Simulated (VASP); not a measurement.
Wanted: the native input for a VASP 6.6.1 run.

```
Task                   : single point
Functional             : PBE
Dispersion             : D3(BJ)
Potentials or basis    : VASP PAW PBE potentials, release 64 (Nb_sv, C, S)
Cutoff                 : 520 eV
k mesh                 : 12 × 12 × 1
Occupations            : gaussian, width 0.1 eV
Spin                   : no spin polarisation
Dipole correction      : yes
Further INCAR settings : ALGO = Fast; EDIFF = 1e-07; NBANDS = 29
```

The structure of Nb2CS2 lies in POSCAR:

```
Nb2CS2
1.0
    3.2059439350      0.0000000000      0.0000000000
   -1.6029719675      2.7764288909      0.0000000000
    0.0000000000      0.0000000000     36.0621652392
Nb C S
2 1 2
Direct
    0.3333333333      0.6666666667      0.5056750644
    0.6666666667      0.3333333333      0.4371413132
    0.0000000000      0.0000000000      0.4714081888
    0.0000000000      0.0000000000      0.5517563925
    0.0000000000      0.0000000000      0.3910599851
```

The cell was built by a generator and needn't be a form met in nature.

These files were run (other wordings do the same):

INCAR

```
SYSTEM = Nb2CS2
PREC     = Accurate       ! precision mode
ENCUT    = 520            ! plane-wave cutoff, eV
EDIFF    = 1E-7           ! SCF threshold, eV
ISMEAR   = 0              ! smearing method
SIGMA    = 0.1            ! smearing width, eV
LREAL    = .FALSE.        ! projectors in reciprocal space
LASPH    = .TRUE.         ! aspherical terms in the spheres
NELM     = 100            ! most SCF steps
ALGO     = Fast           ! electronic algorithm
ISIF     = 2              ! what is computed and relaxed
LWAVE    = .FALSE.        ! write WAVECAR
LCHARG   = .FALSE.        ! write CHGCAR
LDIPOL   = .TRUE.       
IDIPOL   = 3            
DIPOL    = 0.5 0.5 0.471
GGA      = PE             ! functional
IVDW     = 12             ! dispersion correction
NBANDS   = 29             ! bands
```

KPOINTS

```
regular mesh
0
G
  12 12 1
  0 0 0
```

Potentials or basis: VASP PAW PBE potentials, release 64 (Nb_sv, C, S).

Launch:

```console
$ cat potpaw_PBE.64/Nb_sv/POTCAR potpaw_PBE.64/C/POTCAR potpaw_PBE.64/S/POTCAR > POTCAR
$ mpirun -np 1 vasp_std > vasp.out
```

Results of the run:

* Largest force: 0.038 eV/Å
* Band gap on the k mesh: none (metal or under the smearing width)
* Dispersion energy per atom: -0.378 eV

Wall time 6 min on 1 thread of Intel(R) Xeon(R) 6975P-C (Granite Rapids), with other jobs on the host, peak memory 0.47 GiB.
